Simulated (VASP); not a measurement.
Computed with LDA (Ceperley-Alder, Perdew-Zunger), VASP's LDA PAW potentials (set 64) (plane waves; VASP).

The input files of a VASP run:

### POSCAR
```
Ru
1
    0.0000000000     1.8733956595     1.8733956595
    1.8733956595     0.0000000000     1.8733956595
    1.8733956595     1.8733956595     0.0000000000
Ru
1
Direct
  1.0000000000   0.0000000000   0.0000000000
```

### KPOINTS
```
K-points
0
G
15 15 15
0 0 0
```

INCAR:
```
! general
SYSTEM  = Ru
PREC    = Accurate
ENCUT   = 400
LREAL   = .FALSE.
LASPH   = .TRUE.

! electronic loop
EDIFF   = 1E-6
NELM    = 100
ALGO    = Normal
LMAXMIX = 4

! smearing
ISMEAR  = 1
SIGMA   = 0.1

! ions
IBRION  = 2
NSW     = 60
ISIF    = 3
EDIFFG  = -0.01

! output
LWAVE   = .FALSE.
LCHARG  = .FALSE.
```

POTCAR, in this order: Ru_pv (LDA.64 set). Program: vasp_std.

The resulting files:

**OSZICAR**
```
       N       E                     dE             d eps       ncg     rms          rms(c)
DAV:   1     0.849151542357E+02    0.84915E+02   -0.74918E+03  2662   0.111E+03
DAV:   2    -0.103157452121E+02   -0.95231E+02   -0.91575E+02  2721   0.320E+02
DAV:   3    -0.112952674439E+02   -0.97952E+00   -0.97297E+00  3135   0.366E+01
DAV:   4    -0.112984617065E+02   -0.31943E-02   -0.31931E-02  2895   0.227E+00
DAV:   5    -0.112984795859E+02   -0.17879E-04   -0.17877E-04  3076   0.160E-01    0.141E+01
DAV:   6    -0.106354494261E+02    0.66303E+00   -0.14763E+00  2835   0.158E+01    0.382E+00
DAV:   7    -0.105845939897E+02    0.50855E-01   -0.12091E-01  3015   0.394E+00    0.966E-01
DAV:   8    -0.105788855730E+02    0.57084E-02   -0.54336E-03  2832   0.113E+00    0.328E-01
DAV:   9    -0.105785781677E+02    0.30741E-03   -0.20051E-04  3033   0.198E-01    0.230E-02
DAV:  10    -0.105785899728E+02   -0.11805E-04   -0.43912E-06  2871   0.251E-02    0.425E-03
DAV:  11    -0.105785901090E+02   -0.13620E-06   -0.71455E-08  1551   0.291E-03
   1 F= -.10578590E+02 E0= -.10578421E+02  d E =-.105786E+02
       N       E                     dE             d eps       ncg     rms          rms(c)
DAV:   1    -0.105804598997E+02   -0.18699E-02   -0.38475E-02  2697   0.295E+00    0.396E-01
DAV:   2    -0.105785452609E+02    0.19146E-02   -0.48431E-03  2727   0.925E-01    0.583E-02
DAV:   3    -0.105785054275E+02    0.39833E-04   -0.21134E-04  2970   0.184E-01    0.377E-02
DAV:   4    -0.105785205517E+02   -0.15124E-04   -0.14548E-05  2892   0.408E-02    0.448E-03
DAV:   5    -0.105785205819E+02   -0.30199E-07   -0.23818E-07  1623   0.691E-03
   2 F= -.10578521E+02 E0= -.10578353E+02  d E =0.695272E-04
       N       E                     dE             d eps       ncg     rms          rms(c)
DAV:   1    -0.105797420833E+02   -0.12215E-02   -0.22806E-02  2697   0.227E+00    0.299E-01
DAV:   2    -0.105786136690E+02    0.11284E-02   -0.28539E-03  2721   0.709E-01    0.459E-02
DAV:   3    -0.105785887781E+02    0.24891E-04   -0.13152E-04  2934   0.145E-01    0.283E-02
DAV:   4    -0.105785975447E+02   -0.87666E-05   -0.91911E-06  2910   0.331E-02    0.382E-03
DAV:   5    -0.105785975047E+02    0.40084E-07   -0.24945E-07  1470   0.721E-03
   3 F= -.10578598E+02 E0= -.10578429E+02  d E =-.739564E-05
```

File OUTCAR:
```
------------------------ aborting loop because EDIFF is reached ----------------------------------------
  FORCE on cell =-STRESS in cart. coord.  units (eV):
  Direction    XX          YY          ZZ          XY          YZ          ZX
  --------------------------------------------------------------------------------------
  Total       -0.0003897     -0.0003897     -0.0003897      0.0000000     -0.0000000     -0.0000000
  in kB       -0.0475160     -0.0475160     -0.0475160      0.0000000     -0.0000000     -0.0000000
  external PRESSURE =      -0.0475160 kB  Pullay stress =       0.0000000 kB
  volume of cell :       13.14
      direct lattice vectors                 reciprocal lattice vectors
     0.000000000  1.872972440  1.872972440    -0.266955343  0.266955343  0.266955343
     1.872972440 -0.000000000  1.872972440     0.266955343 -0.266955343  0.266955343
     1.872972440  1.872972440  0.000000000     0.266955343  0.266955343 -0.266955343
 POSITION                                       TOTAL-FORCE (eV/Angst)
 -----------------------------------------------------------------------------------
      0.00000      0.00000      0.00000         0.000000     -0.000000     -0.000000
 -----------------------------------------------------------------------------------
    total drift:                               -0.000000     -0.000000     -0.000000
  FREE ENERGIE OF THE ION-ELECTRON SYSTEM (eV)
  ---------------------------------------------------
  free  energy   TOTEN  =       -10.5785975047 eV

  energy  without entropy=      -10.5780916063  energy(sigma->0) =      -10.57842887

 reached required accuracy - stopping structural energy minimisation
```
(Selected blocks of OUTCAR.)

File CONTCAR:
```
Ru
   1.00000000000000
     0.0000000000000000    1.8729724401399153    1.8729724401399153
     1.8729724401399153   -0.0000000000000000    1.8729724401399153
     1.8729724401399153    1.8729724401399153    0.0000000000000000
  Ru
     1
Direct
     0.0000000000000000    0.0000000000000000    0.0000000000000000
```

The structure comes from a computed database's Ru entry (Fm-3m); how it stands against other phases isn't given here. This run relaxes it. Symmetry was kept, so distortions that lower it aren't found. The start is the result of an earlier pass.
